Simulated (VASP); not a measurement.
Computed with LDA (Ceperley-Alder, Perdew-Zunger), VASP's LDA PAW potentials (set 64) (plane waves; VASP 6.6.1).

The input files of a VASP run:

**KPOINTS**
```
Regular mesh
0
G
 8 8 8
0 0 0
```

INCAR:
```
ALGO = Normal
EDIFF = 1E-6
ENCUT = 400
ISIF = 2
ISMEAR = 0
LASPH = T
LCHARG = F
LMAXMIX = 4
LREAL = F
LWAVE = F
NELM = 100
PREC = Accurate
SIGMA = 0.01
SYSTEM = LiI
```

File POSCAR:
```
LiI
1
    0.0000000000     2.9274760000     2.9274760000
    2.9274760000     0.0000000000     2.9274760000
    2.9274760000     2.9274760000     0.0000000000
Li I
1 1
Direct
  0.0000000000   0.0000000000   0.0000000000
  0.5000000000   0.5000000000   0.5000000000
```

POTCAR, in this order: Li_sv I (LDA.64 set). Program: vasp_std.

Q: What will the output report for the number of irreducible k-points (NKPTS), largest plane-wave count, number of space-group operations, FFT grid (NGX, NGY, NGZ)?

A: 
| Item | Value |
|---|---|
| number of irreducible k-points (NKPTS) | 29 |
| largest plane-wave count | 941 |
| number of space-group operations | 48 |
| FFT grid (NGX, NGY, NGZ) | 28 × 28 × 28 |

The structure comes from a computed database's LiI entry; how it stands against other phases isn't given here. The cell was not relaxed at this level. The run is one of a series of settings (GGA removed, POTCAR Li_sv I (LDA.64 set) against the base run), some of them coarse on purpose.
